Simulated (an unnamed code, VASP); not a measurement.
# B2O3 (glassy B2O3): VASP beside the unnamed code, part 2 of 2

One calculation is typed for both programs; each brings its own data sets. How far apart do they land? Of the first pair: The structure shown is the start of the unnamed-code relaxation below; VASP solves that cell, so the two are compared at the walk's first step.

VASP 6.6.1 and the unnamed code.

So far. Step 3 (VASP: single point, r2SCAN, start cell, pair 1): The run ends at a pressure of -4.99 GPa, with forces up to 0.54 eV/Å.

## Step 4: Comparison

Known differences besides the potentials themselves: VASP keeps PBE cores, the unnamed code makes them for the functional; fixed occupations in the unnamed code, narrow Gaussian smearing in VASP; the cutoff is 500 eV in the unnamed code and 580 eV in VASP (PREC = Accurate, projectors in real space). Total energies have different zeros and are not compared.

Forces on 10 of the 130 atoms, those with the largest forces and the largest differences (eV/Å; atoms numbered as in POSCAR):

```
atom         unnamed x, y, z            VASP x, y, z
  B5     0.007, 0.050, 0.036    -0.078, 0.073, 0.008
 B13   -0.011, 0.011, -0.015  -0.004, -0.084, -0.040
 B26   0.030, -0.017, -0.032    0.033, 0.076, -0.008
 O57     0.126, 0.431, 0.215     0.126, 0.400, 0.203
 O61    0.313, -0.289, 0.302    0.296, -0.267, 0.286
 O66    -0.479, 0.087, 0.190    -0.461, 0.086, 0.169
 O72    0.121, 0.498, -0.113    0.112, 0.481, -0.105
O110   -0.058, -0.043, 0.549   -0.043, -0.030, 0.492
O121    0.373, -0.131, 0.313    0.351, -0.134, 0.281
O129  -0.295, -0.393, -0.315  -0.266, -0.369, -0.284
```

The forces differ by 24 meV/Å r.m.s., which is 14.1 % of the r.m.s. force of 0.171 eV/Å (both taken over all components).

## Step 5: unnamed code: relaxation, r2SCAN

This run makes the geometry at which the two programs are then compared.

The structure compared here is the end of the unnamed-code relaxation.

This is the run of step 2 again, met here at its other cell.

## Step 6: VASP: single point, r2SCAN, relaxed atoms in a fixed cell, pair 2

The same cell, functional and mesh now go to VASP, with its own data sets.

Contents of INCAR:

```
SYSTEM = B2O3
PREC = Accurate
ENCUT = 660
EDIFF = 1E-06
NELM = 120
ISMEAR = 0
SIGMA = 0.01
LREAL = Auto
ALGO = Normal
METAGGA = R2SCAN
LASPH = .TRUE.
NBANDS = 403
LORBIT = 11
LWAVE = .FALSE.
LCHARG = .FALSE.
ISIF = 2
GGA_COMPAT = .FALSE.
EFERMI = MIDGAP
LMIXTAU = .TRUE.
```

Contents of POSCAR:

```
B2O3
1.0
   12.2100300000      0.2945700000     -0.1164500000
    0.2945700000     10.8153500000     -0.0983500000
   -0.1164500000     -0.0983500000     11.0774400000
B O
52 78
Direct
    0.5090400000      0.6963200000      0.9856400000
    0.4108700000      0.2573800000      0.6167200000
    0.2802700000      0.5224500000      0.5410800000
    0.7692000000      0.2294700000      0.8776100000
    0.1349400000      0.2282300000      0.2390100000
    0.8676300000      0.7206600000      0.9491100000
    0.8862200000      0.6737100000      0.4091100000
    0.7312200000      0.3066200000      0.3515600000
    0.5206700000      0.9448500000      0.8480400000
    0.2895700000      0.7424500000      0.6042100000
    0.8450600000      0.4425900000      0.8393800000
    0.4007000000      0.3875900000      0.2414800000
    0.0322900000      0.4506900000      0.2230200000
    0.6910800000      0.4257000000      0.1464300000
    0.8209900000      0.0806500000      0.3618000000
    0.5774500000      0.0638600000      0.2361200000
    0.0299400000      0.3433100000      0.9054500000
    0.3899300000      0.0517200000      0.9850500000
    0.0796800000      0.9531700000      0.7632200000
    0.2016000000      0.8464900000      0.3137200000
    0.0206100000      0.1057200000      0.9437700000
    0.8975100000      0.9188100000      0.2258500000
    0.5741600000      0.8333300000      0.1600300000
    0.2096100000      0.3279000000      0.6195100000
    0.4981300000      0.1092900000      0.4482700000
    0.6899200000      0.0978200000      0.0476500000
    0.1495400000      0.0577700000      0.3917700000
    0.0526300000      0.9513800000      0.0954800000
    0.3917200000      0.7643800000      0.3415800000
    0.2553900000      0.6645200000      0.9795000000
[... 94 atom lines left out ...]
    0.1112700000      0.2795800000      0.6462100000
    0.8037000000      0.5541300000      0.7931700000
    0.9801400000      0.8810800000      0.1507800000
    0.9958400000      0.2267300000      0.9193800000
    0.1671600000      0.0016400000      0.7109400000
    0.7882600000      0.8753100000      0.6165400000
```

Contents of KPOINTS:

```
Automatic mesh
0
Gamma
1 1 1
0 0 0
```

Potentials, in the order of the species: B and O (PBE family, release 64).

On the command line:

```sh
export OMP_NUM_THREADS=3
mpirun -np 1 vasp_gam
```

Numbers of over 12 decimals in the logs are rounded to 6 here.

The log of the run:

```text
[banner, memory and clock lines left out]
running    1 mpi-ranks, on    1 nodes
[...]
Offloading initialized ...    1 GPUs detected
[...]
[... a notice as in an earlier step ...]

 LDA part: xc-table for (None), standard interpolation
 POSCAR, INCAR and KPOINTS ok, starting setup
[...]
entering main loop
       N       E                     dE             d eps       ncg     rms          rms(c)
DAV:   1     0.638939949656E+04    0.63894E+04   -0.43778E+05   814   0.189E+03
DAV:   2    -0.888647211372E+03   -0.72780E+04   -0.69918E+04   993   0.437E+02
DAV:   3    -0.145581462407E+04   -0.56717E+03   -0.56199E+03   924   0.127E+02
DAV:   4    -0.146644927693E+04   -0.10635E+02   -0.10591E+02   940   0.184E+01
[...]
DAV:  16    -0.117111889900E+04   -0.52387E-05   -0.38761E-05   940   0.163E-02    0.936E-03
DAV:  17    -0.117111890029E+04   -0.12962E-05   -0.11229E-05   868   0.862E-03    0.552E-03
DAV:  18    -0.117111889954E+04    0.74962E-06   -0.23730E-06   676   0.590E-03
   1 F= -.11711189E+04 E0= -.11711189E+04  d E =0.000000E+00
```

OUTCAR, selected parts (step 6):

```text
  FREE ENERGIE OF THE ION-ELECTRON SYSTEM (eV)
  ---------------------------------------------------
  free  energy   TOTEN  =     -1171.1188995423 eV

  energy  without entropy=    -1171.1188995423  energy(sigma->0) =    -1171.11889954
```

The run ends at a pressure of -0.97 GPa, with forces up to 0.11 eV/Å.

## Step 7: Side by side

What differs besides the data sets and the points named for the pairs above, as far as they apply: the cutoff is 500 eV in the unnamed code and 660 eV in VASP (PREC = Accurate, projectors in real space). Total energies have different zeros and are not compared.

Both answers:

| quantity | unnamed code | VASP | difference |
| --- | --- | --- | --- |
| pressure (GPa) | -1.01 | -0.97 | -0.04 |
| gap on the k mesh (eV) | 6.504 | 6.492 | +0.012 |

Forces on 8 of the 130 atoms, those with the largest forces and the largest differences (eV/Å; atoms numbered as in POSCAR):

```csv
atom,"unnamed code x, y, z","VASP x, y, z"
B4,"-0.001, 0.001, 0.007","-0.064, 0.018, 0.067"
B5,"-0.010, -0.019, -0.033","-0.091, 0.015, -0.047"
B15,"0.022, 0.002, 0.029","0.028, 0.087, -0.012"
B24,"-0.009, 0.003, 0.012","-0.036, -0.080, 0.038"
B27,"-0.021, 0.005, 0.009","-0.060, 0.077, 0.047"
B32,"-0.001, -0.004, 0.028","0.034, -0.030, 0.083"
B44,"0.000, -0.005, -0.004","-0.037, -0.083, -0.039"
B45,"0.011, 0.015, 0.005","0.057, 0.075, -0.010"
```

The forces differ by 24 meV/Å r.m.s., which is 89.1 % of the r.m.s. force of 0.027 eV/Å (both taken over all components). A gap on the mesh is an upper bound, since the band edges may lie between its points.

## Step 8: What came out

```
r.m.s. force difference (single point, r2SCAN, start cell, pair 1)                    : 24 meV/Å
r.m.s. force difference (single point, r2SCAN, relaxed atoms in a fixed cell, pair 2) : 24 meV/Å
```

What this shows: The r.m.s. force difference is 24 meV/Å (single point, r2SCAN, relaxed atoms in a fixed cell, pair 2), beyond the 12 meV/Å picked in this series as the mark of a large difference. What causes the difference of the single point, r2SCAN, start cell, pair 1 pair stays open here. What causes the difference of the single point, r2SCAN, relaxed atoms in a fixed cell, pair 2 pair stays open here. How closely two codes agree says nothing of how well the functional describes the real material.

[Lines on the potential files, build, host, timing and source positions are cut from VASP's logs without a mark.]

[Logs are printed without paths, hosts, clocks, repeated set-up lines and the standing remarks that a program may print on its own settings, such as how far it seeks lower states.]

[Hosts, paths, dates, database ids (printed as entryN), source tags and the programs' standing remarks are cut or masked in the printed files.]

[VASP runs that did not converge can be left out without a line of their own.]
